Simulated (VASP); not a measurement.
Calculation: PBE GGA, VASP's PBE PAW potentials (set 64) (plane waves; VASP).

A VASP calculation is set up with these files.

**INCAR**
```
! general
SYSTEM =SnTe
PREC   =Accurate
ENCUT  =480
LREAL  =.FALSE.
LASPH  =.TRUE.

! electronic loop
EDIFF  =1E-7
NELM   =100
ALGO   =Normal
LMAXMIX=4

! smearing
ISMEAR =0
SIGMA  =0.05

! functional
GGA    =PE

! ions
ISIF   =2

! output
LWAVE  =.FALSE.
LCHARG =.FALSE.
```

File KPOINTS:
```
Automatic mesh
0
Gamma
8 8 8
0 0 0
```

File POSCAR:
```
SnTe
1
    0.0000000000     3.2102324048     3.2102324048
    3.2022268377     0.0080055671     3.2022268377
    3.2022268377     3.2022268377     0.0080055671
Sn Te
1 1
Direct
  0.0000000000   0.0000000000   0.0000000000
  0.5000000000   0.5000000000   0.5000000000
```

POTCAR, in this order: Sn_d Te (PBE.64 set). Program: vasp_std.

Problem. Predict the energy per atom (σ→0).

Solution. 
```
Property                       Result
---------------------  --------------
energy per atom (σ→0)  -3.782 eV/atom
```

File OSZICAR:
```
...
DAV:   8    -0.756368629521E+01   -0.75181E-03   -0.72580E-03  2948   0.809E-01    0.163E-01
DAV:   9    -0.756378376842E+01   -0.97473E-04   -0.64585E-04  3400   0.268E-01    0.406E-02
DAV:  10    -0.756380410637E+01   -0.20338E-04   -0.86872E-05  2786   0.814E-02    0.234E-02
DAV:  11    -0.756381259475E+01   -0.84884E-05   -0.35970E-05  2958   0.488E-02    0.204E-02
DAV:  12    -0.756381241956E+01    0.17519E-06   -0.21769E-06  3302   0.952E-03    0.103E-02
DAV:  13    -0.756381195144E+01    0.46812E-06   -0.36433E-07  3008   0.434E-03    0.277E-03
DAV:  14    -0.756381191812E+01    0.33321E-07   -0.28912E-07  2170   0.626E-03
   1 F= -.75638119E+01 E0= -.75636366E+01  d E =-.350614E-03
```

The compound is SnTe in the rock salt structure, which distorts at low temperature. This cell was strained or had an atom moved on purpose.
